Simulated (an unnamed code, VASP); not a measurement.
# Cross-check of Co (bulk Co) between VASP and the unnamed code

Wanted: the spread between two codes on one cell, functional and k mesh. The cell is taken from a series of runs on this material, whose earlier steps may have relaxed, scaled, displaced or heated it; both programs get it as it stands.

Program: the unnamed code. Level of theory: plane waves, with VASP 6.6.1 beside it; PBE. Results are calculated unless marked as measured.

### Step 1. Starting point

It takes space group P6_3/mmc (No. 194, hexagonal). Conventional cell: a = 2.490 Å, b = 2.490 Å, c = 4.030 Å, α = 90.00°, β = 90.00°, γ = 120.00°. Nearest to Co lie 12 Co at 2.48 to 2.49 Å. As first built, before any earlier steps moved the atoms or strained the cell (in the runner's words): Conventional cell of Co. Lattice constants are starting values near those of PBE.

### Step 2. The unnamed code: single point, PBE

The unnamed code runs on its default PAW (the set named soft_2) files.

A single point takes one fixed geometry, so differences don't come from the geometry; what else differs is listed under the comparison.

input.yaml

```yaml
crystal:
  lattice:
    - [2.49, 0.0, 0.0]
    - [-1.245, 2.1564, 0.0]
    - [0.0, 0.0, 4.03]
  atoms:
    - { symbol: Co, position: [0.0, 0.0, 0.0], spin: 1.7 }
    - { symbol: Co, position: [0.33333, 0.66667, 0.5], spin: 1.7 }
magnetization:
  spin_polarized: true
kpoints:
  mp_grid: { grid: [26, 26, 14] }
hamiltonian:
  xc: pbe
scf:
  occupations: { method: fermi_dirac, width: 0.1 }
  lower_state_search: "off"
output:
  forces: true
```

The run is started by

```bash
$ dft run input.yaml --threads 6 --pin off --max-ram 102400MiB --backend cuda --events-out ev --progress --plain --runs-dir out
```

Numbers of over 12 decimals in the logs are rounded to 6 here.

Output:

```text
Warning: the atoms were moved onto the symmetric positions of the space group found under crystal.symmetry.tolerance 1.0e-5 (fractional; no operation is sought that the atoms, as they stand in a round, miss by more than twice it, and no atom is moved by as much as it), and the run uses the moved positions. Before a round's move an operation carried an atom to 1.25e-5 Å from where it should land, the largest such dist [...]
Engine: dft, x86_64-unknown-linux-gnu
Pseudopotentials: kind: paw
Pseudopotential: Co, paw, valence charge 17, recommended cutoff 420 eV (normal), Co.paw
Functional definition: PBE
  parameter kappa = 0.804
  parameter beta = 0.066725
  exchange = pbe_x(kappa = kappa, mu = beta*pi^2/3)
  correlation = pbe_c(beta = beta)
device memory: the entry about to start is reckoned to put 3.0 GiB on a device that reports 60.3 GiB free
GPU FFT provider: cuFFT
GPU libraries: cuBLAS 13.8.2, cuFFT 12.4.0, cuSOLVER 12.3.4
Crystal: 2 atoms, lattice volume = 21.639 Å³
Basis set: ecut = 420 eV, 391 PW (Γ), exchange–correlation on 36×36×54 points (8 copies of the dense FFT grid, shifted against one another)
Bands: 23, of which v1, the nominal top of the filled ones, is band 17 counted from 1 (16 counted from 0)
Symmetry: 24 space group operations
Space group: P63/mmc (ITA 194), of the structure as read, at distance tolerance 2.8e-5 Å
Magnetic group: BNS 194.263 (UNI 1493), of the structure as read, at distance tolerance 2.8e-5 Å
k-points: 560 of 9464
Non-local potential: Co, projectors of the file, l = 0: 3, l = 1: 2, l = 2: 3, l = 3: 1
PAW form: soft (Blöchl's): semilocal exchange-correlation on the pseudo side does not see the compensation charge
PAW one-centre angular grid: Co, 590 points (default); XC on 64 Gauss nodes
Initial density: superposition of atomic densities (chi_scale 0.1, normalization cell)
Starting moments: Σ|m| = 3.4 μB on 2 of 2 sites
Initial wavefunctions: pseudopotential atomic-orbital guess
GPU buffer pool allocated for 8748 grid points (all kernels)
GPU transforms: local potential and band sums: pruned to the plane-wave sphere, on 18×18×27
Functional: x = pbe(κ = 0.804, μ = 0.219515), c = pbe(β = 0.066725)
iter 1 solved again at ethr=7.46e-4 eV; its pass at ethr=3.10e-3 eV (dr2=2.54e-1 eV) is discarded
SCF iter   1: F=—  HF=-10252.220681 eV  |F-HF|=—  |Δ(HF+E_count)|=         —  Δρ=5.32e-2 (↑1.47e-2 ↓5.32e-2)  dr2=2.54e-1  dr2_m=1.90e-1  M=3.124 μB ∫|m|=3.196 μB  β_m=1.00  ethr=7.46e-4  ⟨swp⟩=1.0  Hψ=129333  notcnv=0
preconditioner: auto → none  [metal: Δε(μ)=0.002 eV  Ē_g=9.421 eV  σ=0.100 eV  W_gap=0.01  n_scr=8 (ndim 8)  ℏωp=33.9 eV  f_vac=0.000  D(μ)=2.03/eV (n_scr^D=22)  sad-step TF]
SCF iter   2: F=—  HF=-10252.231130 eV  |F-HF|=—  |Δ(HF+E_count)|=   1.04e-2  Δρ=1.92e-2 (↑4.07e-3 ↓1.92e-2)  dr2=4.17e-2  dr2_m=2.20e-2  M=3.113 μB ∫|m|=3.333 μB  β_m=1.00  ethr=7.46e-4  ⟨swp⟩=2.0  Hψ=38862  notcnv=0
SCF iter   3: F=—  HF=-10252.241767 eV  |F-HF|=—  |Δ(HF+E_count)|=   1.06e-2  Δρ=5.93e-3 (↑4.02e-3 ↓5.93e-3)  dr2=3.72e-3  dr2_m=3.82e-3  M=3.129 μB ∫|m|=3.395 μB  β_m=1.00  ethr=1.23e-4  ⟨swp⟩=2.3  Hψ=37976  notcnv=0
SCF iter   4: F=—  HF=-10252.274393 eV  |F-HF|=—  |Δ(HF+E_count)|=   3.26e-2  Δρ=3.70e-3 (↑3.70e-3 ↓8.93e-4)  dr2=9.47e-4  dr2_m=9.37e-4  M=3.145 μB ∫|m|=3.429 μB  β_m=1.00  ethr=1.10e-5  ⟨swp⟩=2.0  Hψ=49374  notcnv=0
SCF iter   5: F=—  HF=-10252.299392 eV  |F-HF|=—  |Δ(HF+E_count)|=   2.50e-2  Δρ=2.99e-3 (↑2.99e-3 ↓6.88e-4)  dr2=6.67e-4  dr2_m=6.25e-4  M=3.159 μB ∫|m|=3.453 μB  β_m=1.00  ethr=2.78e-6  ⟨swp⟩=2.1  Hψ=37630  notcnv=0
SCF iter   6: F=—  HF=-10252.313470 eV  |F-HF|=—  |Δ(HF+E_count)|=   1.41e-2  Δρ=2.11e-3 (↑2.11e-3 ↓6.86e-4)  dr2=2.66e-4  dr2_m=3.75e-4  M=3.171 μB ∫|m|=3.471 μB  β_m=1.00  ethr=1.96e-6  ⟨swp⟩=2.0  Hψ=35560  notcnv=0
SCF iter   7: F=—  HF=-10252.321415 eV  |F-HF|=—  |Δ(HF+E_count)|=   7.94e-3  Δρ=1.38e-3 (↑1.38e-3 ↓7.38e-4)  dr2=5.83e-5  dr2_m=2.20e-4  M=3.180 μB ∫|m|=3.486 μB  β_m=0.30  ethr=7.82e-7  ⟨swp⟩=2.1  Hψ=42448  notcnv=0
Mixer restart at iter 7: flushing history
spin-set hold released at iteration 7 (site moments contracting): the magnetisation degrees of freedom join the quasi-Newton model from the next iteration; the mixer history was flushed
SCF iter   8: F=—  HF=-10252.327135 eV  |F-HF|=—  |Δ(HF+E_count)|=   5.72e-3  Δρ=1.57e-3 (↑1.57e-3 ↓1.35e-3)  dr2=7.43e-6  dr2_m=4.20e-4  M=3.187 μB ∫|m|=3.496 μB  β_m=0.65  ethr=1.71e-7  ⟨swp⟩=2.0  Hψ=43549  notcnv=0
SCF iter   9: F=—  HF=-10252.333034 eV  |F-HF|=—  |Δ(HF+E_count)|=   5.90e-3  Δρ=2.21e-3 (↑2.21e-3 ↓4.90e-4)  dr2=3.57e-4  dr2_m=3.48e-4  M=3.210 μB ∫|m|=3.531 μB  β_m=0.79  ethr=2.19e-8  ⟨swp⟩=3.0  Hψ=62025  notcnv=0
SCF iter  10: F=—  HF=-10252.333468 eV  |F-HF|=—  |Δ(HF+E_count)|=   4.34e-4  Δρ=2.68e-3 (↑1.54e-3 ↓2.68e-3)  dr2=2.03e-3  dr2_m=6.74e-5  M=3.214 μB ∫|m|=3.537 μB  β_m=0.60  ethr=2.19e-8  ⟨swp⟩=3.1  Hψ=63268  notcnv=0  recentre
SCF iter  11: F=—  HF=-10252.333035 eV  |F-HF|=—  |Δ(HF+E_count)|=   4.33e-4  Δρ=7.89e-5 (↑7.89e-5 ↓6.40e-5)  dr2=8.24e-8  dr2_m=9.96e-7  M=3.215 μB ∫|m|=3.540 μB  β_m=0.80  ethr=2.19e-8  ⟨swp⟩=3.0  Hψ=60165  notcnv=0
iter 12 did not close the SCF: its close was put off for a magnetic moment that had not settled (scf_convergence_deferred on its scf_iter line)
SCF iter  12: F=-10252.333037 eV  HF=-10252.333037 eV  |F-HF|=3.50e-8  |Δ(HF+E_count)|=   1.52e-6  Δρ=1.47e-5 (↑1.47e-5 ↓1.47e-5)  dr2=2.96e-10  dr2_m=4.25e-8  M=3.215 μB ∫|m|=3.540 μB  β_m=0.90  ethr=2.42e-10  ⟨swp⟩=4.0  Hψ=81077  notcnv=0
SCF iter  13: F=-10252.333037 eV  HF=-10252.333037 eV  |F-HF|=5.18e-10  |Δ(HF+E_count)|=   4.32e-8  Δρ=2.87e-6 (↑8.03e-7 ↓2.87e-6)  dr2=9.14e-10  dr2_m=4.51e-10  M=3.215 μB ∫|m|=3.540 μB  ethr=1.00e-12  ⟨swp⟩=1.0  Hψ=82720  notcnv=0
SCF 1 converged in 13 iterations: F = -10252.333037 eV  dr2 = 9.14e-10
  greatest PAW one-centre occupation: 1.001 electrons in one spin orbital (limit 2), on the Co atom at site 1 (counted from 0), in its partial waves of l = 1
SCF converged after 13 iterations
Magnetization: 3.2146 μB (18.6073 up, 15.3927 down)
Absolute magnetization: 3.5408 μB (∫|ρ↑−ρ↓|, with the PAW one-centre terms)
Spin contamination: 0.0558 ħ² per cell (⟨S²⟩ above its minimum at these occupations)
Per-site moments (μB) at R_I (Å): [(1.682178, 1.021046), (1.682178, 1.021046)]
Free energy (F): -10252.333037 eV
Harris-Foulkes:  -10252.333037 eV  (|F-HF|=5.18e-10)
Internal energy: -10252.272325 eV  (E = F + TS)
E sigma→0 (E₀):  -10252.302681 eV
Entropy (-TS):   -0.060712 eV (-30.356 meV/atom)
Fermi energy:    18.759844 eV
--- Per-component energies (eV) ---
  E_band       = -485.764345
  E_kinetic    = 907.466952
  E_local      = -5656.929533  (includes V_loc(G=0)·N_el)
  E_nonlocal   = 908.232968
  E_hartree    = 2371.488335
  E_xc         = -318.092641
  E_vxc        = -410.485601  (∫ρ·V_xc dr)
  E_paw        = -3030.297607  (= ΣΔE_a)
  E_vpaw       = -977.028928  (= ΣTr[D̂ρ^β])
  E_aug_tail   = 0.000159  (compensation charges beyond the density's cutoff)
  E_ewald      = -5434.140957
  E_smearing   = -0.060712  (= −TS)
  E_closure    = -0.000000  (closes the sum)
  Σ components = -10252.333037   (vs F -10252.333037, Δ=0.00e0)
--- Forces (eV/Å), atoms counted from 1 ---
  atom   1  Co     0.00000000    -0.00000000     0.00000000
  atom   2  Co     0.00000000     0.00000000     0.00000000
  max |Σ_I F_I| component: 9.25e-18 eV/Å
```

Elapsed: 8.3 s, on 1 × NVIDIA H100 80GB HBM3 with 6 threads of AMD EPYC 7R13 (Zen 3), shared host; peak memory 1 GiB.

Reading the cycles: dr2 is the Hartree energy of the density residual (eV), the measure of convergence; HF is the Harris–Foulkes estimate of the energy, which meets the free energy F at convergence.

### Step 3. VASP: single point, PBE

The same cell, functional, mesh and smearing now go to VASP, with its own data sets.

Lines of VASP's logs that name or quote its potential files are left out.

INCAR

```
SYSTEM = Co
PREC = Accurate
ENCUT = 520
EDIFF = 1E-06
NELM = 200
ISMEAR = -1
SIGMA = 0.1
LREAL = .FALSE.
ALGO = Normal
GGA = PE
NBANDS = 18
ISPIN = 2
MAGMOM = 1.68 1.68
LASPH = .TRUE.
LMAXMIX = 4
LORBIT = 11
LWAVE = .FALSE.
LCHARG = .FALSE.
ISIF = 2
GGA_COMPAT = .FALSE.
SYMPREC = 1E-04
```

POSCAR

```
Co
1.0
    2.4900000000      0.0000000000      0.0000000000
   -1.2450000000      2.1564000000      0.0000000000
    0.0000000000      0.0000000000      4.0300000000
Co
2
Direct
    0.0000033333      0.9999966667      0.0000000000
    0.3333366667      0.6666633333      0.5000000000
```

KPOINTS

```
Automatic mesh
0
Gamma
26 26 14
0 0 0
```

The projector-augmented-wave data sets are Co (PBE family, release 64).

The run is started by

```bash
$ mpirun -np 1 vasp_std
```

Output:

```text
[banner, memory and clock lines left out]
running    1 mpi-ranks, on    1 nodes
 distrk:  each k-point on    1 cores,    1 groups
 distr:  one band on    1 cores,    1 groups

 POSCAR found type information on POSCAR Co
 POSCAR found :  1 types and       2 ions
 LDA part: xc-table for (Slater+PW92), standard interpolation
 POSCAR, INCAR and KPOINTS ok, starting setup
 FFT: planning ... GRIDC
 FFT: planning ... GRID_SOFT
 FFT: planning ... GRID
 WAVECAR not read
 WARNING: random wavefunctions but no delay for mixing, default for NELMDL
 entering main loop
       N       E                     dE             d eps       ncg     rms          rms(c)
DAV:   1     0.838260314349E+02    0.83826E+02   -0.76949E+03 42200   0.128E+03
DAV:   2    -0.125982261668E+02   -0.96424E+02   -0.87531E+02 40506   0.229E+02
DAV:   3    -0.161821129700E+02   -0.35839E+01   -0.34679E+01 44694   0.571E+01
DAV:   4    -0.162443746472E+02   -0.62262E-01   -0.62209E-01 52254   0.625E+00
DAV:   5    -0.162456189049E+02   -0.12443E-02   -0.12441E-02 46002   0.766E-01    0.148E+01
DAV:   6    -0.145313974450E+02    0.17142E+01   -0.91827E+00 42912   0.628E+01    0.733E+00
DAV:   7    -0.141308820151E+02    0.40052E+00   -0.14342E+00 46644   0.231E+01    0.377E+00
DAV:   8    -0.141153096886E+02    0.15572E-01   -0.19218E-02 52364   0.145E+00    0.188E+00
DAV:   9    -0.141000458106E+02    0.15264E-01   -0.38269E-03 62614   0.107E+00    0.610E-01
DAV:  10    -0.141004533733E+02   -0.40756E-03   -0.54013E-04 54666   0.316E-01    0.327E-01
DAV:  11    -0.141005193390E+02   -0.65966E-04   -0.29705E-04 56484   0.284E-01    0.287E-02
DAV:  12    -0.141005182246E+02    0.11144E-05   -0.22940E-05 42520   0.404E-02    0.156E-02
DAV:  13    -0.141005172895E+02    0.93516E-06   -0.21374E-06 37714   0.202E-02
   1 F= -.14100517E+02 E0= -.14069578E+02  d E =-.618788E-01  mag=     3.1988
```

Hardware: 1 MPI rank of AMD EPYC 9R14 (Zen 4), shared host.

Parts of OUTCAR (step 3):

```text
ion  position               nearest neighbor table
   1  0.000  1.000  0.000-   2 2.48   2 2.48   2 2.48   2 2.48   2 2.48   2 2.48
   2  0.333  0.667  0.500-   1 2.48   1 2.48   1 2.48   1 2.48   1 2.48   1 2.48

  LATTYP: Found a hexagonal cell.
 ALAT       =     2.4900000000
 C/A-ratio  =     1.6184738956

 Subroutine GETGRP returns: Found 24 space group operations
 (whereof 12 operations were pure point group operations)

The static configuration has the point symmetry D_3h.
 The point group associated with its full space group is D_6h.

 Found    560 irreducible k-points:

   k-points           NKPTS =    560   k-points in BZ     NKDIM =    560   number of bands    NBANDS=     18

   dimension x,y,z NGX =    20 NGY =   20 NGZ =   30
   dimension x,y,z NGXF=    40 NGYF=   40 NGZF=   60

   ENCUT  =  520.0 eV  38.22 Ry    6.18 a.u.   4.63  4.63  7.49*2*pi/ulx,y,z

   NELECT =      18.0000    total number of electrons

 k-points in reciprocal lattice and weights: Automatic mesh
   0.00000000  0.00000000  0.00000000       0.000
   0.03846154 -0.00000000  0.00000000       0.001
   0.07692308 -0.00000000  0.00000000       0.001
   0.11538462  0.00000000  0.00000000       0.001
   0.15384615  0.00000000  0.00000000       0.001
   0.19230769  0.00000000  0.00000000       0.001
   0.23076923 -0.00000000  0.00000000       0.001
   0.26923077  0.00000000  0.00000000       0.001
   0.30769231  0.00000000  0.00000000       0.001
[...]
0.30769231  0.30769231  0.50000000       0.001
   0.34615385  0.30769231  0.50000000       0.001

 average (electrostatic) potential at core
       1 -78.2549       2 -78.2549

 E-fermi :  10.2928

 spin component 1
 k-point     1 :       0.0000    0.0000    0.0000
  band No.  band energies     occupation
    ...
      8       8.3676      1.00000
      9       8.3676      1.00000
     10       9.4684      0.99974
     11       9.4684      0.99974
     12      10.2114      0.69294
     13      16.6655      0.00000
     14      32.3049      0.00000
     15      34.9030      0.00000
     16      34.9030      0.00000
     17      35.4142      0.00000
    ...

 k-point     2 :       0.0385   -0.0000    0.0000
  band No.  band energies     occupation
    ...
      7       8.0422      1.00000
      8       8.3430      1.00000
      9       8.3518      1.00000
     10       9.1740      0.99999
     11       9.4753      0.99972
     12      10.5655      0.06140
     13      16.6742      0.00000
     14      31.9466      0.00000
     15      33.7561      0.00000
     16      34.1252      0.00000
    ...

 k-point     3 :       0.0769   -0.0000    0.0000
  band No.  band energies     occupation
    ...
      7       8.1064      1.00000
      8       8.2451      1.00000
      9       8.3067      1.00000
     10       8.7591      1.00000
     11       9.4943      0.99966
     12      11.1840      0.00013
     13      16.7014      0.00000
     14      30.7209      0.00000
     15      32.8893      0.00000
     16      32.9694      0.00000
    ...

 k-point     4 :       0.1154    0.0000    0.0000
  band No.  band energies     occupation
    ...
      7       8.0132      1.00000
      8       8.2104      1.00000
      9       8.2380      1.00000
     10       8.4936      1.00000
     11       9.5214      0.99955
     12      11.8799      0.00000
     13      16.7502      0.00000
     14      29.0197      0.00000
     15      31.8235      0.00000
     16      32.4029      0.00000
    ...

 k-point     5 :       0.1538    0.0000    0.0000
  band No.  band energies     occupation
    ...
      7       8.1385      1.00000
      8       8.1527      1.00000
      9       8.3497      1.00000
     10       8.3620      1.00000
     11       9.5520      0.99939
     12      12.6280      0.00000
     13      16.8251      0.00000
     14      27.2298      0.00000
     15      30.7284      0.00000
     16      31.9888      0.00000
    ...

 k-point     6 :       0.1923    0.0000    0.0000
  band No.  band energies     occupation
    ...
      7       8.2637      1.00000
      8       8.2748      1.00000
      9       8.3002      1.00000
     10       8.5182      1.00000
     11       9.5823      0.99918
     12      13.4207      0.00000
     13      16.9307      0.00000
     14      25.4562      0.00000
     15      29.6981      0.00000
     16      31.5472      0.00000
    ...

  Total        0.0298378      0.0298377      0.0190742      0.0000000      0.0000000      0.0000000
  in kB        2.2092437      2.2092370      1.4122847      0.0000000      0.0000000      0.0000000
  external PRESSURE =       1.9435885 kB  Pullay stress =       0.0000000 kB

  energy-cutoff  :      520.00
  volume of cell :       21.64
      direct lattice vectors                 reciprocal lattice vectors
     2.490000000  0.000000000  0.000000000     0.401606426  0.231867928  0.000000000
    -1.245000000  2.156400000  0.000000000     0.000000000  0.463735856  0.000000000
     0.000000000  0.000000000  4.030000000     0.000000000  0.000000000  0.248138958

 POSITION                                       TOTAL-FORCE (eV/Angst)
 -----------------------------------------------------------------------------------
     -1.24499      2.15639      0.00000         0.000000     -0.000000      0.000000
      0.00001      1.43759      2.01500        -0.000000      0.000000      0.000000
 -----------------------------------------------------------------------------------
    total drift:                                0.000323     -0.000186      0.000526

  FREE ENERGIE OF THE ION-ELECTRON SYSTEM (eV)
  ---------------------------------------------------
  free  energy   TOTEN  =       -14.1005172895 eV

  energy  without entropy=      -14.0386384405  energy(sigma->0) =      -14.06957786

 total charge
# of ion       s       p       d       tot
------------------------------------------
    1        0.490   0.524   7.265   8.278
    2        0.490   0.524   7.265   8.278
--------------------------------------------------
tot          0.979   1.047  14.530  16.557

 magnetization (x)
# of ion       s       p       d       tot
------------------------------------------
    1       -0.015  -0.054   1.687   1.619
    2       -0.015  -0.054   1.687   1.619
--------------------------------------------------
tot         -0.030  -0.108   3.375   3.237

[... 6 further parts left out ...]
```

The magnetic state follows from one typed start and may not be the lowest.

### Step 4. Comparison

Known differences besides the potentials themselves: VASP starts from the moments at which the unnamed code ended; the data sets hold 34 valence electrons in the unnamed code (on its default PAW (the set named soft_2) files) and 18 in VASP; the cutoff is 420 eV in the unnamed code and 520 eV in VASP; site moments are counted in spheres of each program's own size. Total energies have different zeros and are not compared.

The two programs side by side:

| quantity | unnamed code | VASP | difference |
| --- | --- | --- | --- |
| total moment (μB) | 3.21 | 3.20 | +0.02 |
| moment on Co1 (μB) | 1.68 | 1.62 | +0.06 |
| moment on Co2 (μB) | 1.68 | 1.62 | +0.06 |

### Step 5. Results

| Item | Value |
| --- | --- |
| difference in total moment (single point, PBE) | 0.016 μB |

The difference in total moment is 0.016 μB (single point, PBE). The data sets hold unlike numbers of valence electrons (34 in the unnamed code and 18 in VASP), so part of the differences may come from the potentials. VASP runs on this material, other cells and data sets included, that failed, so that no pair exists: single point, PBE (refused). How closely two codes agree says nothing of how well the functional describes the real material.

[Lines on the potential files, build, host, timing and source positions are cut from VASP's logs without a mark.]

[Logs are printed without paths, hosts, clocks, repeated set-up lines and the standing remarks that a program may print on its own settings, such as how far it seeks lower states.]

[Hosts, paths, dates, database ids (printed as entryN), source tags and the programs' standing remarks are cut or masked in the printed files.]

[VASP runs that did not converge can be left out without a line of their own.]
